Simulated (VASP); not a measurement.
# CdF₂: screened Coulomb integrals of an active space by constrained RPA

CdF₂, molecule in box, 3 atoms in the cell.

| Functional | Screened Coulomb integral, mean over all pairs of target states (eV) | Bare Coulomb integral, mean over all pairs (eV) | Time (s) |
|---|---|---|---|
| LDA | 7.76 | 10.57 | 152 |
| PBE | 7.66 | 10.43 | 157 |
| r2SCAN | 7.86 | 10.42 | 265 |
| PBE0 | 7.93 | 10.13 | 213 |
| HSE06 | 7.83 | 10.16 | 305 |

Limits: the cutoff lies under the usual one of these potentials, so the numbers hold a basis-set error; states of equal energy are mixed arbitrarily, so only means over all pairs are fixed, not single integrals; state 3 reaches far out, so the box's size bears on the integrals with it; the molecule sits in a small periodic box, and no larger one was tried.

## Input of the first row

INCAR.step1:
```
SYSTEM = CdF2
ALGO     = Normal         ! electronic algorithm
EDIFF    = 1E-7           ! SCF threshold, eV
ENCUT    = 420            ! plane-wave cutoff, eV
GGA      = CA             ! functional
ISMEAR   = -1             ! smearing method
LASPH    = .True.         ! aspherical terms in the spheres
LCHARG   = .False.        ! write CHGCAR
LWAVE    = .True.         ! write WAVECAR
NELM     = 150            ! most SCF steps
PREC     = Accurate       ! precision mode
SIGMA    = 0.02           ! smearing width, eV
```

INCAR.step2, as INCAR.step1 but for:
```
- ALGO = Normal
- NELM = 150
+ ALGO = Exact
+ LOPTICS = .True.
+ NBANDS = 133
+ NELM = 1
```

INCAR.step3:
```
SYSTEM = CdF2
ALGO     = CRPA           ! electronic algorithm
ENCUT    = 420            ! plane-wave cutoff, eV
ENCUTGW  = 90             ! cutoff of the response function
GGA      = CA             ! functional
ISMEAR   = -1             ! smearing method
LASPH    = .True.         ! aspherical terms in the spheres
LCHARG   = .False.        ! write CHGCAR
LOCALIZED_BASIS= BLOCH        
LWAVE    = .False.        ! write WAVECAR
NBANDS   = 136            ! bands
NCRPA_BANDS= 12 13 14     
NTARGET_STATES= 12 13 14     
PREC     = Accurate       ! precision mode
PRECFOCK = Fast         
SIGMA    = 0.02           ! smearing width, eV
```

KPOINTS:
```
k-points
0
Gamma
  1 1 1
```

POSCAR:
```
CdF2
1.0
    7.9200000000      0.0000000000      0.0000000000
    0.0000000000      6.7500000000      0.0000000000
    0.0000000000      0.0000000000      6.7800000000
F Cd
2 1
Direct
    0.6846338400      0.6295851800      0.6309734500
    0.3153661600      0.3704148200      0.3690265500
    0.4999873700      0.5000148100      0.5000000000
```

Commands (each step's output is kept before the next begins):
```
cat potpaw_LDA.64/F_GW/POTCAR potpaw_LDA.64/Cd_GW/POTCAR > POTCAR
cp INCAR.step1 INCAR
mpirun -np 4 vasp_std > vasp.out
cp INCAR.step2 INCAR
mpirun -np 4 vasp_std > vasp.out
cp INCAR.step3 INCAR
mpirun -np 4 vasp_std > vasp.out
```

Changes of the last row against the first:
```
(all steps)
- GGA = CA
+ GGA = PE
+ LHFCALC = True
+ HFSCREEN = 0.2
- cat potpaw_LDA.64/F_GW/POTCAR potpaw_LDA.64/Cd_GW/POTCAR > POTCAR
+ cat potpaw_PBE.64/F_GW/POTCAR potpaw_PBE.64/Cd_GW/POTCAR > POTCAR
```

VASP 6.6.1 took 152 s on 4 cores (Intel Xeon Platinum 8488C (Sapphire Rapids)), a shared host.
